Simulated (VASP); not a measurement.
# Ag3W3C2 (an interface model) in VASP: work function with PBE

Aim: the work function of Ag3W3C2 (an interface model) with PBE.

All numbers are computed with VASP 6.6.1; they aren't measurements. Logs are shortened: lines on timing, memory, paths and dates and some standing lists are left out, and cuts for length are marked.

## Step 1: Starting point

The cell holds a interface, 8 atoms: a = 2.923 Å, b = 2.923 Å, c = 25.433 Å, α = 90.00°, β = 90.00°, γ = 120.00°.

The cell was built by a generator and needn't be a form met in nature.

## Step 2: Work function, PBE

File INCAR:

```
SYSTEM = Ag3W3C2
  PREC = Accurate
  ENCUT = 520
  EDIFF = 1E-6
  ISMEAR = 1
  SIGMA = 0.1
  LREAL = .False.
  LASPH = .True.
  NELM = 80
  ALGO = Normal
  ISIF = 2
  LWAVE = .False.
  LCHARG = .True.
  LDIPOL = .True.
  IDIPOL = 3
  DIPOL = 0.5 0.5 0.469
  GGA = PE
  LVHAR = .True.
  LVACPOTAV = .True.
  KPAR = 2
```

File KPOINTS:

```
Automatic mesh
0
Gamma
  13 13 1
  0 0 0
```

File POSCAR:

```
Ag3W3C2                                 
1.0
    1.4613884900      2.5311991400      0.0000000000
   -2.9227769700      0.0000000000      0.0000000000
    0.0000000000      0.0000000000     25.4327247600
  W               C               Ag            
     3     2     3
Selective dynamics
Direct
     0.0000000000000000    0.0000000000000000    0.2359165200000035   F   F   F
     1.0000000000000000    0.0000000000000000    0.3460429262391393   T   T   T
     0.0000000000000000    0.0000000000000000    0.4567145670175760   T   T   T
     0.6666669999999968    0.3333330000000032    0.2893425947852619   T   T   T
     0.6666669999999968    0.3333330000000032    0.4026761503256933   T   T   T
     1.0000000000000000    1.0000000000000000    0.5668465100200847   T   T   T
     0.6666669999999968    0.3333330000000032    0.6624403397889027   T   T   T
     0.3333330000000032    0.6666669999999968    0.7566857177222729   T   T   T
```

Potentials or basis: VASP PAW PBE potentials, release 64 (W_sv, C, Ag).

The run is started by

```
$ cat potpaw_PBE.64/W_sv/POTCAR potpaw_PBE.64/C/POTCAR potpaw_PBE.64/Ag/POTCAR > POTCAR
$ mpirun -np 2 vasp_std > vasp.out
```

OUTCAR:

```text
SYSTEM = Ag3W3C2
   PREC = Accurate
   ENCUT = 520
   EDIFF = 1E-6
   ISMEAR = 1
   LREAL = .False.
   LASPH = .True.
   NELM = 80
   ISIF = 2
   GGA = PE

 ion  position               nearest neighbor table
   1  0.000  0.000  0.236-   4 2.17   4 2.17   4 2.17   2 2.80
   2  0.000  0.000  0.346-   5 2.22   5 2.22   5 2.22   4 2.22   4 2.22   4 2.22   1 2.80   3 2.81

   3  0.000  0.000  0.457-   5 2.18   5 2.18   5 2.18   6 2.80   2 2.81
   4  0.667  0.333  0.289-   1 2.17   1 2.17   1 2.17   2 2.22   2 2.22   2 2.22
   5  0.667  0.333  0.403-   3 2.18   3 2.18   3 2.18   2 2.22   2 2.22   2 2.22
   6  0.000  0.000  0.567-   3 2.80   7 2.96   7 2.96   7 2.96
   7  0.667  0.333  0.662-   8 2.93   8 2.93   8 2.93   6 2.96   6 2.96   6 2.96
   8  0.333  0.667  0.757-   7 2.93   7 2.93   7 2.93

  LATTYP: Found a hexagonal cell.
 ALAT       =     2.9227770023
 C/A-ratio  =     8.7015618161

  Lattice vectors:

 A1 = (   1.4613884900,   2.5311991400,   0.0000000000)
 A2 = (  -2.9227769700,   0.0000000000,   0.0000000000)
 A3 = (   0.0000000000,   0.0000000000,  25.4327247600)

Analysis of symmetry for initial positions (statically):
=====================================================================
 Subroutine PRICEL returns:
 Original cell was already a primitive cell.

 Routine SETGRP: Setting up the symmetry group for a
 hexagonal supercell.

 Subroutine GETGRP returns: Found  6 space group operations
 (whereof  6 operations were pure point group operations)
 out of a pool of 24 trial point group operations.

The static configuration has the point symmetry C_3v.

Analysis of symmetry for dynamics (positions and initial velocities):
=====================================================================
 Subroutine PRICEL returns:
 Original cell was already a primitive cell.

 Routine SETGRP: Setting up the symmetry group for a
 hexagonal supercell.

 Subroutine GETGRP returns: Found  6 space group operations
 (whereof  6 operations were pure point group operations)
 out of a pool of 24 trial point group operations.

The dynamic configuration has the point symmetry C_3v.

Analysis of constrained symmetry for selective dynamics:
=====================================================================
 Subroutine PRICEL returns:
 Original cell was already a primitive cell.

 Routine SETGRP: Setting up the symmetry group for a
 hexagonal supercell.

 Subroutine GETGRP returns: Found  6 space group operations
 (whereof  6 operations were pure point group operations)
 out of a pool of 24 trial point group operations.

The constrained configuration has the point symmetry C_3v.

 Subroutine INISYM returns: Found  6 space group operations
 (whereof  6 operations are pure point group operations),
 and found     1 'primitive' translations

----------------------------------------------------------------------------------------

                                     Primitive cell

  volume of cell :     188.1546

  direct lattice vectors                    reciprocal lattice vectors
     1.461388490  2.531199140  0.000000000     0.000000000  0.395069666  0.000000000
    -2.922776970  0.000000000  0.000000000    -0.342140372  0.197534834  0.000000000
     0.000000000  0.000000000 25.432724760     0.000000000  0.000000000  0.039319421

  length of vectors
     2.922777002  2.922776970 25.432724760     0.395069666  0.395069671  0.039319421

  position of ions in fractional coordinates (direct lattice)
     0.000000000  0.000000000  0.235916520
     0.000000000  0.000000000  0.346042926
     0.000000000  0.000000000  0.456714567
     0.666667000  0.333333000  0.289342595
     0.666667000  0.333333000  0.402676150
     0.000000000  0.000000000  0.566846510
     0.666667000  0.333333000  0.662440340
     0.333333000  0.666667000  0.756685718

  ion indices of the primitive-cell ions
   primitive index   ion index
                 1           1
                 2           2
                 3           3
                 4           4
                 5           5
                 6           6
                 7           7
                 8           8

----------------------------------------------------------------------------------------

 KPOINTS: Automatic mesh

Automatic generation of k-mesh.
 Grid dimensions read from file:
 generate k-points for:   13   13    1

 Generating k-lattice:

  Cartesian coordinates                     Fractional coordinates (reciprocal lattice)
     0.000000000  0.030389974  0.000000000     0.076923077  0.000000000  0.000000000
    -0.026318490  0.015194987  0.000000000     0.000000000  0.076923077  0.000000000
     0.000000000  0.000000000  0.039319421     0.000000000  0.000000000  1.000000000

  Length of vectors
     0.030389974  0.030389975  0.039319421

  Shift w.r.t. Gamma in fractional coordinates (k-lattice)
     0.000000000  0.000000000  0.000000000

 Subroutine IBZKPT returns following result:
 ===========================================

 Found     21 irreducible k-points:

 Following reciprocal coordinates:
            Coordinates               Weight
  0.000000  0.000000  0.000000      1.000000
  0.076923  0.000000  0.000000      6.000000
  0.153846  0.000000  0.000000      6.000000
  0.230769  0.000000  0.000000      6.000000
  0.307692  0.000000  0.000000      6.000000
  0.384615  0.000000  0.000000      6.000000
[... 13 lines left out ...]
  0.384615  0.230769  0.000000      6.000000
  0.307692  0.307692  0.000000      6.000000
   k-points           NKPTS =     21   k-points in BZ     NKDIM =     21   number of bands    NBANDS=     49
   number of dos      NEDOS =    301   number of ions     NIONS =      8
   total plane-waves  NPLWV = 110592
   dimension x,y,z NGX =    24 NGY =   24 NGZ =  192
   dimension x,y,z NGXF=    48 NGYF=   48 NGZF=  384
   ions per type =               3   2   3
   NGX,Y,Z   is equivalent  to a cutoff of  13.65, 13.65, 12.55 a.u.
   NGXF,Y,Z  is equivalent  to a cutoff of  27.30, 27.30, 25.10 a.u.
 SYSTEM =  Ag3W3C2
   PREC   = accura    normal or accurate (medium, high low for compatibility)
   ISTART =      0    job   : 0-new  1-cont  2-samecut
   ICHARG =      2    charge: 1-file 2-atom 10-const
   ISPIN  =      1    spin polarized calculation?
   LNONCOLLINEAR =      F non collinear calculations
   LSORBIT =      F    spin-orbit coupling
   LASPH  =      T    aspherical Exc in radial PAW
   ENCUT  =  520.0 eV  38.22 Ry    6.18 a.u.   5.43  5.43 47.29*2*pi/ulx,y,z
   NELM   =     80;   NELMIN=  2; NELMDL= -5     # of ELM steps
   EDIFF  = 0.1E-05   stopping-criterion for ELM
   LREAL  =      F    real-space projection
   EDIFFG = 0.1E-04   stopping-criterion for IOM
   NSW    =      0    number of steps for IOM
   IBRION =     -1    ionic relax: 0-MD 1-quasi-New 2-CG
   NFREE  =      0    steps in history (QN), initial steepest desc. (CG)
   ISIF   =      2    stress and relaxation
   ISYM   =      2    0-nonsym 1-usesym 2-fastsym
   POTIM  = 0.5000    time-step for ionic-motion
   TEBEG  =    0.0;   TEEND  =   0.0 temperature during run
   PSTRESS=    0.0 pullay stress
   NELECT =      83.0000    total number of electrons
   NUPDOWN=      -1.0000    fix difference up-down
   EMIN   =  10.00;   EMAX   =-10.00  energy-range for DOS
   EFERMI =   0.00;   METHOD = LEGACY
   ISMEAR =     1;   SIGMA  =   0.10  broadening in eV -4-tet -1-fermi 0-gaus
   EFERMI_NEDOS =   21; number of points for ismear=-14 and -15
   IALGO  =     38    algorithm
   IMIX   =      4    mixing-type and parameters
     AMIX     =   0.40;   BMIX     =  1.00
     AMIX_MAG =   1.60;   BMIX_MAG =  1.00
  volume/ion in A,a.u.               =      23.52       158.72
  Fermi-wavevector in a.u.,A,eV,Ry     =   1.246223  2.355021 21.130838  1.553073
  Thomas-Fermi vector in A             =   2.380410
   LORBIT       =      0    0 simple, 1 ext, 2 COOP (PROOUT), +10 PAW based schemes
   GGA     = PE    functional components
   LHFCALC =     F    Hartree Fock is set to
   AEXX    =    0.0000 exact exchange contribution
   IVDW    =     0    specifies the selected vdW correction
   LEPSILON=     F    determine dielectric tensor
   LRPA    =     F    only Hartree local field effects (RPA)
 non-spin polarized calculation
 Methfessel and Paxton  Order N= 1 SIGMA  =   0.10
  energy-cutoff  :      520.00
  volume of cell :      188.15
 maximum number of plane-waves:      5163
 NGX is ok and might be reduce to    24
   NGX = 11   NGY = 11   NGZ = 95

 dipolmoment           0.000000      0.000000      0.136153 electrons x Angstroem

 number of electron      83.0000011 magnetization

 dipolmoment           0.000000      0.000000     -0.015293 electrons x Angstroem

 Free energy of the ion-electron system (eV)
  ---------------------------------------------------
  ext. energy  EPLUGINS =         0.00000000
  ---------------------------------------------------
  free energy    TOTEN  =       -62.85576756 eV

  energy without entropy =      -62.85500328  energy(sigma->0) =      -62.85551280

 E-fermi :   3.9051     XC(G=0):  -8.4808

 val. band max:        3.8994807986   @ k =   0.2308   0.0769   0.0000
 cond. band min:       3.9514948722   @ k =   0.1538   0.0000   0.0000
 fundamental gap:      0.0520140737
 Fermi energy:         3.9051351034

 k-point     1 :       0.0000    0.0000    0.0000
  band No.  band energies     occupation
      1     -70.5965      2.00000
      2     -70.3166      2.00000
      3     -70.3039      2.00000
      4     -35.1741      2.00000
      5     -34.7477      2.00000
      6     -34.5508      2.00000
[... 41 lines left out ...]
     48       5.1015     -0.00000
     49       6.2648      0.00000
[... 1038 lines left out ...]
     48       7.8932      0.00000
     49       8.1456      0.00000

------------------------ aborting loop because EDIFF is reached ----------------------------------------

  FORCE on cell =-STRESS in cart. coord.  units (eV):
  Direction    XX          YY          ZZ          XY          YZ          ZX
  --------------------------------------------------------------------------------------
  -------------------------------------------------------------------------------------
  Total       -5.3790298     -5.3790300     -0.0934542     -0.0000000      0.0000000      0.0000000
  in kB      -45.8036043    -45.8036056     -0.7957826     -0.0000001      0.0000000      0.0000000
  external PRESSURE =     -30.8009975 kB  Pullay stress =       0.0000000 kB

 VOLUME and BASIS-vectors are now :
 -----------------------------------------------------------------------------
  energy-cutoff  :      520.00
  volume of cell :      188.15
      direct lattice vectors                 reciprocal lattice vectors
     1.461388490  2.531199140  0.000000000     0.000000000  0.395069666  0.000000000
    -2.922776970  0.000000000  0.000000000    -0.342140372  0.197534834  0.000000000
     0.000000000  0.000000000 25.432724760     0.000000000  0.000000000  0.039319421

 POSITION                                       TOTAL-FORCE (eV/Angst)
 -----------------------------------------------------------------------------------
      0.00000      0.00000      6.00000         0.000000     -0.000000      0.007668
      0.00000      0.00000      8.80081        -0.000000      0.000000     -0.006739
      0.00000      0.00000     11.61550         0.000000      0.000000      0.009762
      0.00000      1.68747      7.35877        -0.000000      0.000000     -0.008635
      0.00000      1.68747     10.24115        -0.000000     -0.000000      0.006357
      0.00000      0.00000     14.41645         0.000000      0.000000     -0.007450
      0.00000      1.68747     16.84766         0.000000      0.000000      0.000844
     -1.46139      0.84373     19.24458        -0.000000     -0.000000     -0.001806
 -----------------------------------------------------------------------------------
    total drift:                               -0.000638     -0.000368      0.000646

  FREE ENERGIE OF THE ION-ELECTRON SYSTEM (eV)
  ---------------------------------------------------
  free  energy   TOTEN  =       -62.8557675567 eV

  energy  without entropy=      -62.8550032766  energy(sigma->0) =      -62.85551280

 vacuum level on the upper side and lower side of the slab         8.345         8.722
```

Wall time 6.8 min (2 MPI ranks of Intel Xeon 6975P-C (Granite Rapids), shared host); peak memory 0.41 GiB.

Results:

```yaml
Free_energy: -62.8558 eV
Largest_force: 0.010 eV/Å
Band_gap_on_the_k_mesh: none (metal or under the smearing width)
Work_function_of_the_upper_face: 4.44 eV
Work_function_of_the_lower_face: 4.82 eV
```

Forces on the atoms (eV/Å):
```
W    0.000  0.000  0.008
W    0.000  0.000 -0.007
W    0.000  0.000  0.010
C    0.000  0.000 -0.009
C    0.000  0.000  0.006
Ag   0.000  0.000 -0.007
Ag   0.000  0.000  0.001
Ag   0.000  0.000 -0.002
```

Levels at points of the mesh, in eV from the Fermi level:
| k point | band 39 | band 40 | band 41 | band 42 | band 43 | band 44 | band 45 | band 46 |
| --- | --- | --- | --- | --- | --- | --- | --- | --- |
| (0.00, 0.00, 0.00) | -2.61 | -1.07 | -0.67 | -0.67 | -0.27 | -0.15 | -0.15 | 0.88 |
